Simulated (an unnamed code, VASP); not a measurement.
# GeH: VASP beside the unnamed code, part 2 of 2

One calculation is typed for both programs; each brings its own data sets. How far apart do they land? Of the first pair: The structure shown is the start of the unnamed-code relaxation below; VASP solves that cell, so the two are compared at the walk's first step.

VASP 6.6.1 and the unnamed code.

So far: The starting structure; the unnamed code: relaxation, PBEsol with D3(BJ); VASP: single point, PBEsol with D3(BJ), start cell, pair 1.

### 3. VASP: single point, PBEsol with D3(BJ), start cell, pair 1 (continued)

Level of this step: PBEsol with D3(BJ); plane waves and PAW (Ge_d, H) (VASP).

Numbers of over 12 decimals in the logs are rounded to 6 here.

From OUTCAR (step 3):

```text
ion  position               nearest neighbor table
   1  0.333  0.667  0.511-   3 1.56   2 2.47   2 2.47   2 2.47
   2  0.667  0.333  0.489-   4 1.56   1 2.47   1 2.47   1 2.47
   3  0.333  0.667  0.555-   1 1.56
   4  0.667  0.333  0.445-   2 1.56

  LATTYP: Found a hexagonal cell.
 ALAT       =     4.0900000000
 C/A-ratio  =     8.5330073350

 Subroutine GETGRP returns: Found 12 space group operations
 (whereof 12 operations were pure point group operations)

The static configuration has the point symmetry D_3d.

 Found      7 irreducible k-points:

   k-points           NKPTS =      7   k-points in BZ     NKDIM =      7   number of bands    NBANDS=     21

   dimension x,y,z NGX =    28 NGY =   28 NGZ =  240
   dimension x,y,z NGXF=    56 NGYF=   56 NGZF=  480

   ENCUT  =  410.0 eV  30.13 Ry    5.49 a.u.   6.75  6.75 57.62*2*pi/ulx,y,z

   NELECT =      30.0000    total number of electrons

 k-points in reciprocal lattice and weights: Automatic mesh
   0.00000000  0.00000000  0.00000000       0.028
   0.16666667  0.00000000  0.00000000       0.167
   0.33333333  0.00000000  0.00000000       0.167
   0.50000000  0.00000000  0.00000000       0.083
   0.16666667  0.16666667  0.00000000       0.167
   0.33333333  0.16666667  0.00000000       0.333
   0.33333333  0.33333333  0.00000000       0.056

 dipolmoment           0.000000      0.000000     -0.000000 electrons x Angstroem

 average (electrostatic) potential at core
       1 -82.2462       2 -82.2462       3 -39.7490       4 -39.7490

 E-fermi :  -3.6105

 k-point     1 :       0.0000    0.0000    0.0000
  band No.  band energies     occupation
    ...
     11     -15.0369      2.00000
     12     -10.1881      2.00000
     13      -6.4068      2.00000
     14      -4.0671      2.00000
     15      -4.0671      2.00000
     16      -3.1538      0.00000
     17      -0.1587      0.00000
     18       0.0141      0.00000
     19       0.0141      0.00000
     20       0.4323      0.00000
    ...

 k-point     2 :       0.1667    0.0000    0.0000
  band No.  band energies     occupation
    ...
     11     -14.7612      2.00000
     12     -10.2513      2.00000
     13      -6.4438      2.00000
     14      -6.0491      2.00000
     15      -4.5674      2.00000
     16      -1.7524      0.00000
     17      -0.0310      0.00000
     18       0.1286      0.00000
     19       0.9247      0.00000
     20       0.9325      0.00000
    ...

 k-point     3 :       0.3333    0.0000    0.0000
  band No.  band energies     occupation
    ...
     11     -13.9867      2.00000
     12     -10.8471      2.00000
     13      -7.3950      2.00000
     14      -6.5703      2.00000
     15      -5.2626      2.00000
     16      -2.0627      0.00000
     17       0.1459      0.00000
     18       0.6055      0.00000
     19       1.6347      0.00000
     20       2.1833      0.00000
    ...

 Edisp (eV)   -0.24836

  Total      -1.63213    -1.63213    -1.00749     0.00000     0.00000     0.00000
  in kB      -5.17206    -5.17206    -3.19262     0.00000     0.00000     0.00000
  external pressure =       -4.51 kB  Pullay stress =        0.00 kB

  energy-cutoff  :      410.00
  volume of cell :      505.59
      direct lattice vectors                 reciprocal lattice vectors
     4.090000000  0.000000000  0.000000000     0.244498778  0.141161431  0.000000000
    -2.045000000  3.542044000  0.000000000     0.000000000  0.282322862  0.000000000
     0.000000000  0.000000000 34.900000000     0.000000000  0.000000000  0.028653295

 POSITION                                       TOTAL-FORCE (eV/Angst)
 -----------------------------------------------------------------------------------
      0.00000      2.36136     17.82000        -0.000000     -0.000000     -0.049362
      2.04500      1.18068     17.08000         0.000000      0.000000      0.049362
      0.00000      2.36136     19.38000        -0.000000      0.000000     -0.201460
      2.04500      1.18068     15.52000        -0.000000      0.000000      0.201460
 -----------------------------------------------------------------------------------
    total drift:                                0.000000      0.000000      0.000000

  FREE ENERGIE OF THE ION-ELECTRON SYSTEM (eV)
  ---------------------------------------------------
  free  energy   TOTEN  =       -16.1752388155 eV

  energy  without entropy=      -16.1752388155  energy(sigma->0) =      -16.17523882

 vacuum level on the upper side and lower side of the slab         0.877         0.877

 total charge
# of ion       s       p       d       tot
------------------------------------------
    1        1.099   1.310  10.029  12.438
    2        1.099   1.310  10.029  12.438
    3        0.524   0.012   0.000   0.536
    4        0.524   0.012   0.000   0.536
--------------------------------------------------
tot          3.246   2.643  20.058  25.947

[... 3 further parts left out ...]
```

### 4. Comparison

Known differences besides the potentials themselves: the unnamed code cuts the interaction across the vacuum, VASP repeats the sheet with a dipole correction (LDIPOL); the cutoff is 420 eV in the unnamed code and 410 eV in VASP; the unnamed code makes its cores anew for this functional, VASP keeps those of its PBE data sets. Total energies have different zeros and are not compared.

Forces (eV/Å; atoms numbered as in POSCAR):

| atom | unnamed code x, y, z | VASP x, y, z |
| --- | --- | --- |
| Ge1 | 0.000, 0.000, -0.066 | 0.000, 0.000, -0.049 |
| Ge2 | 0.000, 0.000, 0.066 | 0.000, 0.000, 0.049 |
| H3 | 0.000, 0.000, -0.184 | 0.000, 0.000, -0.201 |
| H4 | 0.000, 0.000, 0.184 | 0.000, 0.000, 0.201 |

The forces differ by 9.7 meV/Å r.m.s., which is 11.5 % of the r.m.s. force of 0.085 eV/Å (both taken over all components). Where the cell holds vacuum, a pressure given here is an average over it and none of the material.

### 5. The unnamed code: relaxation, PBEsol with D3(BJ)

This run makes the geometry at which the two programs are then compared.

The structure compared here is the end of the unnamed-code relaxation.

This is the run of step 2 again, met here at its other cell.

### 6. VASP: single point, PBEsol with D3(BJ), relaxed cell, pair 2

The same cell, functional, mesh and smearing now go to VASP, with its own data sets.

Input file INCAR:

```
SYSTEM = GeH
PREC = Accurate
ENCUT = 410
EDIFF = 1E-06
NELM = 120
ISMEAR = -1
SIGMA = 0.02
LREAL = .FALSE.
ALGO = Normal
GGA = PS
IVDW = 12
NBANDS = 21
LORBIT = 11
LWAVE = .FALSE.
LCHARG = .FALSE.
ISIF = 2
LDIPOL = .TRUE.
IDIPOL = 3
DIPOL = 0.5 0.5 0.5
LVHAR = .TRUE.
LASPH = .TRUE.
GGA_COMPAT = .FALSE.
EFERMI = MIDGAP
NELMDL = -8
```

Input file POSCAR:

```
GeH
1.0
    3.9929876708      0.0000000000      0.0000000000
   -1.9964938354      3.4580287599      0.0000000000
    0.0000000000      0.0000000000     34.9000000000
Ge H
2 2
Direct
    0.3333333333      0.6666666667      0.5106138131
    0.6666666667      0.3333333333      0.4893861869
    0.3333333333      0.6666666667      0.5548972299
    0.6666666667      0.3333333333      0.4451027701
```

Input file KPOINTS:

```
Automatic mesh
0
Gamma
6 6 1
0 0 0
```

Potentials, in the order of the species: Ge_d and H (PBE family, release 64).

Launch:

```bash
$ mpirun -np 1 vasp_std
```

What it wrote:

```text
[banner, memory and clock lines left out]
running    1 mpi-ranks, on    1 nodes
[...]
[... a notice as in an earlier step ...]

 LDA part: xc-table for (Slater+PW92), standard interpolation
 POSCAR, INCAR and KPOINTS ok, starting setup
[...]
entering main loop
       N       E                     dE             d eps       ncg     rms          rms(c)
DAV:   1     0.153201672951E+03    0.15320E+03   -0.13274E+04   350   0.112E+03
DAV:   2    -0.524850620513E+00   -0.15373E+03   -0.15176E+03   443   0.240E+02
DAV:   3    -0.159070054579E+02   -0.15382E+02   -0.15344E+02   386   0.101E+02
DAV:   4    -0.165739766472E+02   -0.66697E+00   -0.66675E+00   389   0.255E+01
[...]
DAV:  22    -0.159539053266E+02   -0.12657E-04   -0.40474E-07   313   0.396E-03    0.897E-04
DAV:  23    -0.159539169624E+02   -0.11636E-04   -0.32079E-07   259   0.267E-03    0.385E-04
DAV:  24    -0.159539179417E+02   -0.97928E-06   -0.22901E-08   264   0.131E-03
   1 F= -.16214086E+02 E0= -.16214086E+02  d E =-.200734E-14
```

From OUTCAR (step 6):

```text
 Edisp (eV)   -0.26017

  Total      -0.22175    -0.22175    -0.23428     0.00000     0.00000     0.00000
  in kB      -0.73725    -0.73725    -0.77893     0.00000     0.00000     0.00000
  external pressure =       -0.75 kB  Pullay stress =        0.00 kB

 POSITION                                       TOTAL-FORCE (eV/Angst)
 -----------------------------------------------------------------------------------
     -0.00000      2.30535     17.82042        -0.000000     -0.000000      0.012126
      1.99649      1.15268     17.07958         0.000000      0.000000     -0.012126
     -0.00000      2.30535     19.36591        -0.000000      0.000000     -0.012803
      1.99649      1.15268     15.53409        -0.000000      0.000000      0.012803
 -----------------------------------------------------------------------------------
    total drift:                                0.000000      0.000000      0.000000

  FREE ENERGIE OF THE ION-ELECTRON SYSTEM (eV)
  ---------------------------------------------------
  free  energy   TOTEN  =       -16.2140859537 eV

  energy  without entropy=      -16.2140859537  energy(sigma->0) =      -16.21408595

[... 1 part as in an earlier step ...]

[... 2 further parts left out ...]
[key lines of the parts left out:]
E-fermi :  -3.2786
```

### 7. Comparison

Both answers:

| quantity | unnamed code | VASP | difference |
| --- | --- | --- | --- |
| gap on the k mesh (eV) | 1.256 | 1.265 | -0.009 |

The largest component of a force difference here is 18 meV/Å. A gap on the mesh is an upper bound, since the band edges may lie between its points. Where the cell holds vacuum, a pressure given here is an average over it and none of the material.

### 8. Summary of results

```yaml
r_m_s_force_difference_single_point_pbesol_with_d3_bj_start_cell_pair_1: 9.7 meV/Å
difference_in_gap_on_the_k_mesh_single_point_pbesol_with_d3_bj_relaxed_cell_pair_2: -0.0091 eV
r_m_s_force_difference_single_point_pbesol_with_d3_bj_relaxed_cell_pair_2: 10 meV/Å
```

What this shows: The r.m.s. force difference is 10 meV/Å (single point, PBEsol with D3(BJ), relaxed cell, pair 2), within the 12 meV/Å picked in this series as the mark of a large difference. Such differences can come from data sets, numerical settings and the points named under the comparisons, not from the functional's error against experiment.

[Lines on the potential files, build, host, timing and source positions are cut from VASP's logs without a mark.]

[Logs are printed without paths, hosts, clocks, repeated set-up lines and the standing remarks that a program may print on its own settings, such as how far it seeks lower states.]

[Hosts, paths, dates, database ids (printed as entryN), source tags and the programs' standing remarks are cut or masked in the printed files.]

[VASP runs that did not converge can be left out without a line of their own.]
